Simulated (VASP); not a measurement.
# WN₂H₂F₂: screened Coulomb integrals of an active space by constrained RPA

WN₂H₂F₂, molecule in box, 7 atoms in the cell. PBE, constrained RPA for the effective Coulomb interaction; PAW potentials N_GW, W_sv_GW, F_GW, H_GW (PBE set).

Room added around the molecule (Å): 8; Target states: HOMO-1 to LUMO+1; Empty bands asked for: 409; Cutoff of the response function (eV): 80.

## Input

INCAR.step1:
```
SYSTEM = H2WN2F2
ENCUT    = 490            ! plane-wave cutoff, eV
PREC     = Accurate       ! precision mode
ISMEAR   = -1             ! smearing method
SIGMA    = 0.02           ! smearing width, eV
LASPH    = .True.         ! aspherical terms in the spheres
EDIFF    = 1E-7           ! SCF threshold, eV
GGA      = PE             ! functional
ALGO     = Normal         ! electronic algorithm
NELM     = 150            ! most SCF steps
LWAVE    = .True.         ! write WAVECAR
LCHARG   = .False.        ! write CHGCAR
```

INCAR.step2, as INCAR.step1 but for:
```
- NELM = 150
+ NELM = 40
+ NELMIN = 12
+ NBANDS = 429
+ LOPTICS = .True.
```

INCAR.step3:
```
ENCUT = 490
PREC = Accurate
ISMEAR = -1
SIGMA = 0.02
LASPH = True
GGA = PE
ALGO = CRPA
NBANDS = 432
ENCUTGW = 80
PRECFOCK = Fast
LOCALIZED_BASIS = BLOCH
LWAVE = False
LCHARG = False
NCRPA_BANDS = 19 20 21 22
NTARGET_STATES = 19 20 21 22
```

KPOINTS:
```
k-points
0
Gamma
  1 1 1
```

POSCAR:
```
H2WN2F2
1.0
   11.3700000000      0.0000000000      0.0000000000
    0.0000000000     10.7300000000      0.0000000000
    0.0000000000      0.0000000000     11.1500000000
N W F H
2 1 2 2
Direct
    0.3876385200      0.5429683100      0.5599506800
    0.6056772200      0.4141146400      0.5357444000
    0.4928100300      0.4892124900      0.4592421500
    0.4208311300      0.3728564800      0.3585605400
    0.5570316600      0.6271435200      0.3807757800
    0.3516226900      0.5569384900      0.6414394600
    0.6483773100      0.3815703700      0.6084977600
```

Commands (each step's output is kept before the next begins):
```
cat potpaw_PBE.64/N_GW/POTCAR potpaw_PBE.64/W_sv_GW/POTCAR potpaw_PBE.64/F_GW/POTCAR potpaw_PBE.64/H_GW/POTCAR > POTCAR
cp INCAR.step1 INCAR
mpirun -np 4 vasp_std > vasp.out
cp INCAR.step2 INCAR
mpirun -np 4 vasp_std > vasp.out
cp INCAR.step3 INCAR
mpirun -np 4 vasp_std > vasp.out
```

## Result

- Screened Coulomb integral, mean over all pairs of target states (eV): 6.86
- Bare Coulomb integral, mean over all pairs (eV): 8.96
- Screened exchange between different states, mean (eV): 0.27
- Bare exchange between different states, mean (eV): 0.52

Target levels:

| Band | Energy (eV) | Occupation |
|---|---|---|
| 19 | -6.94 | 1.00 |
| 20 | -6.51 | 1.00 |
| 21 | -2.08 | 0.00 |
| 22 | -1.39 | 0.00 |

Screened density-density integrals (eV):

| Band | 19 | 20 | 21 | 22 |
|---|---|---|---|---|
| 19 | 7.21 | 6.73 | 6.54 | 6.88 |
| 20 | 6.73 | 7.55 | 6.54 | 6.67 |
| 21 | 6.54 | 6.54 | 7.34 | 6.78 |
| 22 | 6.88 | 6.67 | 6.78 | 7.43 |

Screened exchange integrals (eV):

| Band | 19 | 20 | 21 | 22 |
|---|---|---|---|---|
| 19 | 7.21 | 0.27 | 0.13 | 0.56 |
| 20 | 0.27 | 7.55 | 0.28 | 0.15 |
| 21 | 0.13 | 0.28 | 7.34 | 0.26 |
| 22 | 0.56 | 0.15 | 0.26 | 7.43 |

Bare density-density integrals (eV):

| Band | 19 | 20 | 21 | 22 |
|---|---|---|---|---|
| 19 | 9.55 | 9.17 | 7.91 | 8.69 |
| 20 | 9.17 | 10.34 | 7.74 | 8.41 |
| 21 | 7.91 | 7.74 | 10.40 | 9.49 |
| 22 | 8.69 | 8.41 | 9.49 | 10.25 |

VASP 6.6.1 took 180 s on 4 cores (Intel Xeon 6975P-C (Granite Rapids)), a shared host.
